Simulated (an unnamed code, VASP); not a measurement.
## PdS2: VASP beside the unnamed code

Aim: how closely do two programs agree when they are given the same cell, functional and k mesh? The cell is taken from a series of runs on this material, whose earlier steps may have relaxed, scaled, displaced or heated it; both programs get it as it stands.

Calculated with the unnamed code; plane waves, with VASP 6.6.1 beside it; PBE.

### Step 1. Set-up

The cell holds 3 atoms: 1 Pd and 2 S. Its edges and angles: a = 3.908 Å, b = 3.820 Å, c = 30.000 Å, α = 90.0°, β = 90.0°, γ = 120.8°. Vacuum lies along c.

### Step 2. VASP: zone-centre phonons, PBE, pair 1

Second derivatives magnify differences that forces hide, and they need a tight electronic threshold.

Lines of VASP's logs that name or quote its potential files are left out.

INCAR reads:

```
SYSTEM = PdS2
PREC = Accurate
ENCUT = 500
EDIFF = 1E-08
NELM = 120
ISMEAR = 1
SIGMA = 0.2
LREAL = .FALSE.
ALGO = Normal
GGA = PE
NBANDS = 17
LASPH = .TRUE.
LORBIT = 11
LWAVE = .FALSE.
LCHARG = .FALSE.
ISIF = 2
IBRION = 8
GGA_COMPAT = .FALSE.
NELMDL = -8
KPAR = 2
```

POSCAR reads:

```
PdS2
1.0
    3.9077347186      0.0000000000      0.0000000000
   -1.9538673593      3.2826716114      0.0000000000
    0.0000000000      0.0000000000     30.0000000000
Pd S
1 2
Direct
    0.3152052376      0.6304104751      0.3333333333
    0.6757307146      0.3514614291      0.3683864521
    0.6757307146      0.3514614291      0.2982802145
```

KPOINTS reads:

```
Automatic mesh
0
Gamma
12 12 1
0 0 0
```

The projector-augmented-wave data sets are Pd and S (PBE family, release 64).

The run is started by

```bash
mpirun -np 2 vasp_std
```

Numbers of over 12 decimals in the logs are rounded to 6 here.

What it wrote:

```text
[banner, memory and clock lines left out]
running    2 mpi-ranks, on    1 nodes
 distrk:  each k-point on    1 cores,    2 groups
 distr:  one band on    1 cores,    1 groups

 POSCAR found type information on POSCAR PdS
 POSCAR found :  2 types and       3 ions
 LDA part: xc-table for (Slater+PW92), standard interpolation
 POSCAR, INCAR and KPOINTS ok, starting setup
 FFT: planning ... GRIDC
 FFT: planning ... GRID_SOFT
 FFT: planning ... GRID
 WAVECAR not read
 entering main loop
       N       E                     dE             d eps       ncg     rms          rms(c)
DAV:   1     0.176708596743E+03    0.17671E+03   -0.65916E+03  1462   0.863E+02
DAV:   2     0.800762768656E+01   -0.16870E+03   -0.15902E+03  2331   0.164E+02
DAV:   3    -0.131195995740E+02   -0.21127E+02   -0.20907E+02  1894   0.727E+01
DAV:   4    -0.135667092496E+02   -0.44711E+00   -0.44538E+00  1896   0.128E+01
DAV:   5    -0.135772865581E+02   -0.10577E-01   -0.10573E-01  2204   0.193E+00
DAV:   6    -0.135776552531E+02   -0.36869E-03   -0.36867E-03  2240   0.327E-01
DAV:   7    -0.135776628412E+02   -0.75881E-05   -0.75875E-05  2210   0.362E-02
DAV:   8    -0.135776633272E+02   -0.48599E-06   -0.48620E-06  2297   0.709E-03    0.161E+01
DAV:   9    -0.133850167264E+02    0.19265E+00   -0.14225E+00  1942   0.114E+01    0.101E+01
DAV:  10    -0.135357101243E+02   -0.15069E+00   -0.20948E+00  1903   0.153E+01    0.363E+00
DAV:  11    -0.132771684889E+02    0.25854E+00   -0.99905E-01  1582   0.953E+00    0.347E-01
DAV:  12    -0.132787085655E+02   -0.15401E-02   -0.46602E-02  2087   0.124E+00    0.261E-01
DAV:  13    -0.132770274039E+02    0.16812E-02   -0.35894E-03  1931   0.535E-01    0.165E-01
DAV:  14    -0.132766794676E+02    0.34794E-03   -0.10946E-03  1966   0.345E-01    0.564E-02
[...]
DAV:  24    -0.132776137620E+02   -0.80130E-05   -0.25689E-07  2044   0.183E-03    0.722E-04
DAV:  25    -0.132776158522E+02   -0.20902E-05   -0.36709E-08  2114   0.710E-04    0.412E-04
DAV:  26    -0.132776181682E+02   -0.23160E-05   -0.41976E-08  1878   0.778E-04    0.181E-04
DAV:  27    -0.132776186580E+02   -0.48980E-06   -0.28657E-09  1811   0.375E-04    0.119E-04
DAV:  28    -0.132776188967E+02   -0.23870E-06   -0.59995E-10  1721   0.166E-04    0.824E-05
DAV:  29    -0.132776189575E+02   -0.60787E-07    0.11134E-10  1530   0.808E-05    0.584E-05
DAV:  30    -0.132776190046E+02   -0.47095E-07   -0.89367E-11  1631   0.119E-04    0.121E-05
DAV:  31    -0.132776190093E+02   -0.47314E-08    0.27007E-10  1567   0.381E-05
   1 F= -.13277619E+02 E0= -.13277712E+02  d E =0.278151E-03
 Linear response reoptimize wavefunctions to high precision
DAV:   1    -0.132776190128E+02   -0.34770E-08    0.29149E-10  1487   0.184E-05
DAV:   2    -0.132776190128E+02    0.21828E-10    0.30648E-10  1741   0.616E-06
 Linear response DOF=           6
 Linear response progress:
  Degree of freedom:   1/  6
       N       E                     dE             d eps       ncg     rms          rms(c)
RMM:   1    -0.266624818039E+00   -0.26662E+00   -0.29894E-01  4616   0.336E+00
RMM:   2    -0.257985694067E+00    0.86391E-02   -0.10475E-02  3914   0.598E-01    0.228E-01
RMM:   3    -0.258452054662E+00   -0.46636E-03   -0.26817E-04  3882   0.103E-01    0.141E-01
RMM:   4    -0.259412650206E+00   -0.96060E-03   -0.13418E-04  4268   0.762E-02    0.180E-02
RMM:   5    -0.259392782273E+00    0.19868E-04   -0.45067E-06  4412   0.143E-02    0.103E-02
RMM:   6    -0.259373483777E+00    0.19298E-04   -0.97256E-07  4440   0.646E-03    0.178E-03
RMM:   7    -0.259368482270E+00    0.50015E-05    0.61616E-08  4433   0.195E-03    0.811E-04
RMM:   8    -0.259366888184E+00    0.15941E-05    0.63105E-08  4628   0.750E-04    0.386E-04
RMM:   9    -0.259366100318E+00    0.78787E-06    0.57524E-10  4607   0.281E-04    0.111E-04
RMM:  10    -0.259366488692E+00   -0.38837E-06   -0.35732E-08  4600   0.160E-04    0.463E-05
RMM:  11    -0.259366380546E+00    0.10815E-06   -0.35956E-08  4604   0.572E-05    0.122E-05
RMM:  12    -0.259366447685E+00   -0.67140E-07    0.67783E-09  4678   0.256E-05    0.617E-06
RMM:  13    -0.259366490941E+00   -0.43256E-07   -0.72822E-09  4658   0.143E-05    0.106E-06
RMM:  14    -0.259366492982E+00   -0.20411E-08    0.14384E-10  4551   0.103E-05    0.511E-07
 first order change of Fermi-energy   0.69864E-03
 force on displaced ion       1 direction 1 :  -6.941  -0.029   0.000
 Linear response progress:
  Degree of freedom:   2/  6
       N       E                     dE             d eps       ncg     rms          rms(c)
RMM:   1    -0.266445612426E+00   -0.26645E+00   -0.29033E-01  2687   0.334E+00
RMM:   2    -0.261377144818E+00    0.50685E-02   -0.87046E-03  2312   0.545E-01    0.201E-01
RMM:   3    -0.261725252707E+00   -0.34811E-03   -0.38682E-04  2249   0.120E-01    0.126E-01
RMM:   4    -0.262340701843E+00   -0.61545E-03   -0.40979E-04  2514   0.125E-01    0.544E-02
RMM:   5    -0.262507977758E+00   -0.16728E-03   -0.12326E-04  2503   0.655E-02    0.157E-02
RMM:   6    -0.262417604109E+00    0.90374E-04   -0.10548E-05  2513   0.188E-02    0.411E-03
RMM:   7    -0.262402247969E+00    0.15356E-04   -0.55291E-07  2665   0.489E-03    0.107E-03
RMM:   8    -0.262396320933E+00    0.59270E-05   -0.14776E-07  2627   0.207E-03    0.457E-04
RMM:   9    -0.262391322985E+00    0.49979E-05   -0.45360E-09  2651   0.523E-04    0.113E-04
[...]
Linear response progress:
  Degree of freedom:   3/  6
       N       E                     dE             d eps       ncg     rms          rms(c)
RMM:   1    -0.279857108193E+00   -0.27986E+00   -0.26451E-01  2712   0.320E+00
RMM:   2    -0.274465131207E+00    0.53920E-02   -0.74429E-03  2372   0.539E-01    0.199E-01
RMM:   3    -0.274566912752E+00   -0.10178E-03   -0.21525E-04  2331   0.103E-01    0.113E-01
RMM:   4    -0.274863256607E+00   -0.29634E-03   -0.92378E-05  2569   0.651E-02    0.268E-02
RMM:   5    -0.274984582972E+00   -0.12133E-03   -0.22259E-05  2546   0.240E-02    0.833E-03
RMM:   6    -0.274978584862E+00    0.59981E-05   -0.14752E-06  2618   0.661E-03    0.404E-03
RMM:   7    -0.274976537211E+00    0.20477E-05   -0.61195E-07  2599   0.391E-03    0.920E-04
RMM:   8    -0.274978988012E+00   -0.24508E-05   -0.34231E-08  2552   0.169E-03    0.614E-04
RMM:   9    -0.274978839939E+00    0.14807E-06   -0.75746E-09  2646   0.599E-04    0.116E-04
RMM:  10    -0.274979195797E+00   -0.35586E-06    0.33615E-09  2721   0.156E-04    0.749E-05
RMM:  11    -0.274979878910E+00   -0.68311E-06    0.22400E-08  2736   0.311E-04    0.368E-05
RMM:  12    -0.274979906777E+00   -0.27867E-07    0.33308E-08  2864   0.135E-04    0.293E-05
RMM:  13    -0.274979899416E+00    0.73602E-08   -0.65204E-08  2843   0.155E-04    0.169E-05
 first order change of Fermi-energy   0.65476E-03
 force on displaced ion       1 direction 3 :   0.000   0.003  -4.235
 Linear response progress:
  Degree of freedom:   4/  6
       N       E                     dE             d eps       ncg     rms          rms(c)
RMM:   1    -0.107533369658E+00   -0.10753E+00   -0.15651E-02  6228   0.203E+00
RMM:   2    -0.100720359758E+00    0.68130E-02   -0.57766E-03  4218   0.445E-01    0.149E-01
RMM:   3    -0.100747931748E+00   -0.27572E-04   -0.23622E-04  4045   0.941E-02    0.812E-02
RMM:   4    -0.100877339133E+00   -0.12941E-03   -0.52983E-05  4292   0.438E-02    0.151E-02
RMM:   5    -0.100901678837E+00   -0.24340E-04   -0.25559E-06  4579   0.106E-02    0.522E-03
RMM:   6    -0.100896008644E+00    0.56702E-05   -0.73982E-07  4574   0.399E-03    0.135E-03
RMM:   7    -0.100897369460E+00   -0.13608E-05   -0.42279E-07  4637   0.118E-03    0.518E-04
RMM:   8    -0.100897599827E+00   -0.23037E-06   -0.36423E-08  4615   0.524E-04    0.211E-04
RMM:   9    -0.100897444868E+00    0.15496E-06    0.20980E-07  4622   0.201E-04    0.625E-05
RMM:  10    -0.100897251071E+00    0.19380E-06    0.97386E-08  4645   0.997E-05    0.213E-05
RMM:  11    -0.100897232841E+00    0.18230E-07    0.18019E-08  4736   0.417E-05    0.109E-05
RMM:  12    -0.100897277643E+00   -0.44802E-07   -0.16369E-08  4440   0.315E-05    0.523E-06
RMM:  13    -0.100897269082E+00    0.85608E-08    0.52976E-09  4810   0.182E-05    0.201E-06
 first order change of Fermi-energy  -0.87234E-04
 force on displaced ion       2 direction 1 :  -4.412  -0.014  -0.000
 Linear response progress:
  Degree of freedom:   5/  6
       N       E                     dE             d eps       ncg     rms          rms(c)
RMM:   1    -0.106937029203E+00   -0.10694E+00   -0.27001E-02  3549   0.199E+00
RMM:   2    -0.100685036792E+00    0.62520E-02   -0.57624E-03  2450   0.420E-01    0.126E-01
RMM:   3    -0.100559308513E+00    0.12573E-03   -0.29313E-04  2452   0.974E-02    0.712E-02
RMM:   4    -0.100609519266E+00   -0.50211E-04   -0.15904E-04  2542   0.562E-02    0.262E-02
RMM:   5    -0.100640852978E+00   -0.31334E-04    0.86311E-06  2617   0.323E-02    0.887E-03
RMM:   6    -0.100679911503E+00   -0.39059E-04   -0.73645E-06  2664   0.897E-03    0.320E-03
RMM:   7    -0.100687991344E+00   -0.80798E-05   -0.99857E-07  2618   0.280E-03    0.135E-03
RMM:   8    -0.100688851573E+00   -0.86023E-06    0.31438E-07  2680   0.111E-03    0.489E-04
RMM:   9    -0.100686021137E+00    0.28304E-05    0.14304E-07  2579   0.550E-04    0.151E-04
RMM:  10    -0.100686111172E+00   -0.90035E-07   -0.10840E-07  2720   0.185E-04    0.547E-05
RMM:  11    -0.100686504982E+00   -0.39381E-06   -0.55048E-08  2705   0.122E-04    0.221E-05
RMM:  12    -0.100686379814E+00    0.12517E-06   -0.74366E-08  2810   0.525E-05    0.128E-05
RMM:  13    -0.100686347056E+00    0.32757E-07   -0.17618E-07  2826   0.660E-05    0.633E-06
RMM:  14    -0.100686351205E+00   -0.41489E-08   -0.30823E-07  2883   0.430E-05    0.475E-06
RMM:  15    -0.100686337816E+00    0.13389E-07   -0.28883E-08  2864   0.402E-05    0.226E-06
RMM:  16    -0.100686333543E+00    0.42736E-08   -0.52824E-08  2857   0.240E-05    0.129E-06
 first order change of Fermi-energy  -0.35810E+00
 force on displaced ion       2 direction 2 :  -0.000  -2.110   0.886
 Linear response progress:
  Degree of freedom:   6/  6
       N       E                     dE             d eps       ncg     rms          rms(c)
RMM:   1    -0.136271555980E+00   -0.13627E+00   -0.16985E-03  3489   0.193E+00
RMM:   2    -0.133614030012E+00    0.26575E-02   -0.32962E-03  2427   0.350E-01    0.460E-01
RMM:   3    -0.133765545114E+00   -0.15152E-03   -0.52160E-04  2581   0.135E-01    0.263E-01
RMM:   4    -0.133994957904E+00   -0.22941E-03   -0.54517E-04  2559   0.131E-01    0.864E-02
RMM:   5    -0.133945410851E+00    0.49547E-04   -0.23282E-04  2574   0.927E-02    0.144E-02
RMM:   6    -0.133880919968E+00    0.64491E-04   -0.13828E-05  2686   0.203E-02    0.615E-03
RMM:   7    -0.133870338695E+00    0.10581E-04   -0.97011E-07  2650   0.524E-03    0.261E-03
RMM:   8    -0.133879366529E+00   -0.90278E-05   -0.11071E-07  2634   0.211E-03    0.909E-04
RMM:   9    -0.133880609901E+00   -0.12434E-05   -0.19387E-09  2691   0.670E-04    0.234E-04
RMM:  10    -0.133880934445E+00   -0.32454E-06   -0.23216E-08  2699   0.344E-04    0.131E-04
RMM:  11    -0.133882447887E+00   -0.15134E-05   -0.28850E-08  2721   0.208E-04    0.707E-05
RMM:  12    -0.133883437129E+00   -0.98924E-06   -0.45793E-08  2833   0.236E-04    0.365E-05
RMM:  13    -0.133884084867E+00   -0.64774E-06   -0.66976E-08  2869   0.196E-04    0.218E-05
RMM:  14    -0.133884429068E+00   -0.34420E-06   -0.69511E-08  2874   0.135E-04    0.120E-05
RMM:  15    -0.133884503567E+00   -0.74499E-07   -0.79156E-08  2888   0.838E-05    0.740E-06
RMM:  16    -0.133884523868E+00   -0.20301E-07   -0.73165E-08  2894   0.657E-05    0.415E-06
RMM:  17    -0.133884518928E+00    0.49402E-08   -0.57827E-08  2886   0.375E-05    0.274E-06
 first order change of Fermi-energy  -0.11672E+01
 force on displaced ion       2 direction 3 :   0.000   0.881 -12.860
 Linear response finished
```

OUTCAR, selected parts (step 2):

```text
ion  position               nearest neighbor table
   1  0.315  0.630  0.333-   2 2.40   3 2.40   2 2.40   3 2.40   2 2.59   3 2.59
   2  0.676  0.351  0.368-   3 2.10   1 2.40   1 2.40   1 2.59
   3  0.676  0.351  0.298-   2 2.10   1 2.40   1 2.40   1 2.59

  LATTYP: Found a base centered orthorhombic cell.
 ALAT       =     3.9077347186
 B/A-ratio  =     1.6800892833
 C/A-ratio  =     7.6770820335

 Subroutine GETGRP returns: Found  4 space group operations
 (whereof  2 operations were pure point group operations)

The static configuration has the point symmetry C_1h.
 The point group associated with its full space group is C_2v.

 Found     43 irreducible k-points:

   k-points           NKPTS =     43   k-points in BZ     NKDIM =     43   number of bands    NBANDS=     17

   dimension x,y,z NGX =    28 NGY =   28 NGZ =  224
   dimension x,y,z NGXF=    56 NGYF=   56 NGZF=  448

   ENCUT  =  500.0 eV  36.75 Ry    6.06 a.u.   7.12  6.97 54.70*2*pi/ulx,y,z

   NELECT =      22.0000    total number of electrons

 k-points in reciprocal lattice and weights: Automatic mesh
   0.00000000  0.00000000  0.00000000       0.007
   0.08333333  0.00000000  0.00000000       0.028
   0.16666667  0.00000000  0.00000000       0.028
   0.25000000  0.00000000  0.00000000       0.028
   0.33333333  0.00000000  0.00000000       0.028
   0.41666667  0.00000000  0.00000000       0.028
   0.50000000  0.00000000  0.00000000       0.014
   0.00000000  0.08333333  0.00000000       0.014
   0.08333333  0.08333333  0.00000000       0.028
[...]
0.16666667  0.41666667  0.00000000       0.014
   0.00000000  0.50000000  0.00000000       0.007

 average (electrostatic) potential at core
       1 -83.6205       2 -95.7292       3 -95.7292

  Total        1.1477684      1.0102915     -0.2726620      0.0000000      0.0000000      0.0000000
  in kB        4.7784943      4.2061379     -1.1351714      0.0000000      0.0000000      0.0000000
  external PRESSURE =       2.6164869 kB  Pullay stress =       0.0000000 kB

  energy-cutoff  :      500.00
  volume of cell :      384.83
      direct lattice vectors                 reciprocal lattice vectors
     3.907734719  0.000000000  0.000000000     0.255902734  0.152314961  0.000000000
    -1.953867359  3.282671611  0.000000000     0.000000000  0.304629923  0.000000000
     0.000000000  0.000000000 30.000000000     0.000000000  0.000000000  0.033333333

 POSITION                                       TOTAL-FORCE (eV/Angst)
 -----------------------------------------------------------------------------------
      0.00000      2.06943     10.00000        -0.000000     -0.005008      0.000000
      1.95387      1.15373     11.05159         0.000000      0.002504     -0.118932
      1.95387      1.15373      8.94841         0.000000      0.002504      0.118932
 -----------------------------------------------------------------------------------
    total drift:                                0.000000     -0.000614     -0.000032

 Eigenvectors and eigenvalues of the dynamical matrix
 ----------------------------------------------------

   1 f  =   13.420726 THz    84.324906 2PiTHz  447.667220 cm-1    55.503636 meV
             X         Y         Z           dx          dy          dz
      0.000000  2.069431 10.000000    -0.000000   -0.017921   -0.000000
      1.953867  1.153732 11.051594    -0.000000    0.016311   -0.706805
      1.953867  1.153732  8.948406     0.000000    0.016311    0.706805

   2 f  =    6.504947 THz    40.871788 2PiTHz  216.981678 cm-1    26.902287 meV
             X         Y         Z           dx          dy          dz
      0.000000  2.069431 10.000000    -0.613776    0.000000    0.000000
      1.953867  1.153732 11.051594     0.558247    0.000000   -0.000000
      1.953867  1.153732  8.948406     0.558247    0.000000   -0.000000

   3 f  =    6.393901 THz    40.174065 2PiTHz  213.277581 cm-1    26.443038 meV
             X         Y         Z           dx          dy          dz
      0.000000  2.069431 10.000000     0.000000    0.000000   -0.000000
      1.953867  1.153732 11.051594     0.707107   -0.000000    0.000000
      1.953867  1.153732  8.948406    -0.707107    0.000000    0.000000

   4 f  =    6.044273 THz    37.977289 2PiTHz  201.615256 cm-1    24.997095 meV
             X         Y         Z           dx          dy          dz
      0.000000  2.069431 10.000000    -0.000000    0.000000   -0.461148
      1.953867  1.153732 11.051594    -0.000000   -0.466594    0.419478
      1.953867  1.153732  8.948406     0.000000    0.466594    0.419478

   5 f  =    3.901164 THz    24.511735 2PiTHz  130.128817 cm-1    16.133910 meV
             X         Y         Z           dx          dy          dz
      0.000000  2.069431 10.000000     0.000000   -0.614303    0.000000
      1.953867  1.153732 11.051594     0.000000    0.557574    0.020655
      1.953867  1.153732  8.948406    -0.000000    0.557574   -0.020655

   6 f  =    3.443589 THz    21.636710 2PiTHz  114.865778 cm-1    14.241535 meV
             X         Y         Z           dx          dy          dz
      0.000000  2.069431 10.000000     0.000000    0.000000    0.406135
      1.953867  1.153732 11.051594     0.000000   -0.531310   -0.367746
      1.953867  1.153732  8.948406    -0.000000    0.531310   -0.367746

   7 f/i=    0.004669 THz     0.029336 2PiTHz    0.155742 cm-1     0.019310 meV
             X         Y         Z           dx          dy          dz
      0.000000  2.069431 10.000000     0.789480    0.000000    0.000000
      1.953867  1.153732 11.051594     0.434006    0.000000    0.000000
      1.953867  1.153732  8.948406     0.434006    0.000000    0.000000

   8 f/i=    0.006700 THz     0.042094 2PiTHz    0.223471 cm-1     0.027707 meV
             X         Y         Z           dx          dy          dz
      0.000000  2.069431 10.000000    -0.000000    0.788866   -0.000000
      1.953867  1.153732 11.051594    -0.000000    0.434563    0.000027
      1.953867  1.153732  8.948406    -0.000000    0.434563   -0.000027

   9 f/i=    0.007199 THz     0.045235 2PiTHz    0.240143 cm-1     0.029774 meV
             X         Y         Z           dx          dy          dz
      0.000000  2.069431 10.000000    -0.000000    0.000000    0.788921
      1.953867  1.153732 11.051594    -0.000000    0.000779    0.434513
      1.953867  1.153732  8.948406    -0.000000   -0.000779    0.434513

 ELASTIC MODULI CONTR FROM IONIC RELAXATION (kBar)
 Direction    XX          YY          ZZ          XY          YZ          ZX
 --------------------------------------------------------------------------------
 XX        -107.2860    -34.2615   -105.4014     -0.0000      0.0000      0.0000
 YY         -34.2615    -21.7955    -69.0853     -0.0000      0.0000     -0.0000
 ZZ        -105.4014    -69.0853   -219.1715     -0.0000      0.0000     -0.0000
 XY          -0.0000     -0.0000     -0.0000    -51.3227     -0.0000     -0.0000
 YZ           0.0000      0.0000      0.0000     -0.0000    -31.8517     -0.0000
 ZX           0.0000     -0.0000     -0.0000     -0.0000     -0.0000    -47.5709
 --------------------------------------------------------------------------------
```

[end of part 1 of 2]

[Lines on the potential files, build, host, timing and source positions are cut from VASP's logs without a mark.]

[Logs are printed without paths, hosts, clocks, repeated set-up lines and the standing remarks that a program may print on its own settings, such as how far it seeks lower states.]

[Hosts, paths, dates, database ids (printed as entryN), source tags and the programs' standing remarks are cut or masked in the printed files.]

[VASP runs that did not converge can be left out without a line of their own.]
